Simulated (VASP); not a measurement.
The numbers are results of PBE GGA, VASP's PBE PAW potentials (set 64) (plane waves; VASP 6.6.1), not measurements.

The input files of a VASP run:

### KPOINTS
```
K-points
0
gamma
  6 6 6
0 0 0
```

### INCAR
```
! general
SYSTEM   =  SrO
PREC     =  Accurate
ENCUT    =  520
LREAL    =  .FALSE.
LASPH    =  .TRUE.

! electronic loop
EDIFF    =  1E-6
NELM     =  100
ALGO     =  Normal
LMAXMIX  =  4

! smearing
ISMEAR   =  0
SIGMA    =  0.05

! functional
GGA      =  PE

! output
LWAVE    =  .TRUE.
LCHARG   =  .FALSE.
```

File POSCAR:
```
SrO
3.5664440
  0.0000000000   0.7071067573   0.7071067573
  0.7071067573   0.0000000000   0.7071067573
  0.7071067573   0.7071067573   0.0000000000
Sr O
1 1
Direct
  0.0000000000   0.0000000000   0.0000000000
  0.5000000000   0.5000000000   0.5000000000
```

POTCAR, in this order: Sr_sv O (PBE.64 set). Program: vasp_std.

Question: What does the run give for the energy per atom (σ→0), pressure, band gap (on the k-mesh)?

Answer: 
```yaml
energy per atom (σ→0): -5.981 eV/atom
band gap (on the k-mesh): 3.22 eV
pressure: 9.91 GPa
```

**OSZICAR**
```
...
DAV:   8    -0.119612297335E+02    0.76036E-02   -0.13086E-01   400   0.398E+00    0.927E-01
DAV:   9    -0.119619111345E+02   -0.68140E-03   -0.13227E-02   496   0.975E-01    0.201E-01
DAV:  10    -0.119625155033E+02   -0.60437E-03   -0.11370E-03   392   0.349E-01    0.527E-02
DAV:  11    -0.119626173065E+02   -0.10180E-03   -0.16476E-04   448   0.113E-01    0.462E-02
DAV:  12    -0.119626247526E+02   -0.74461E-05   -0.16648E-05   464   0.406E-02    0.129E-02
DAV:  13    -0.119626262747E+02   -0.15221E-05   -0.33880E-06   428   0.189E-02    0.223E-03
DAV:  14    -0.119626261369E+02    0.13779E-06   -0.13634E-07   228   0.395E-03
   1 F= -.11962626E+02 E0= -.11962626E+02  d E =-.871516E-13
```

The compound is SrO in the rock salt structure. The cell is not at its PBE equilibrium volume: it is compressed, as the positive pressure shows.
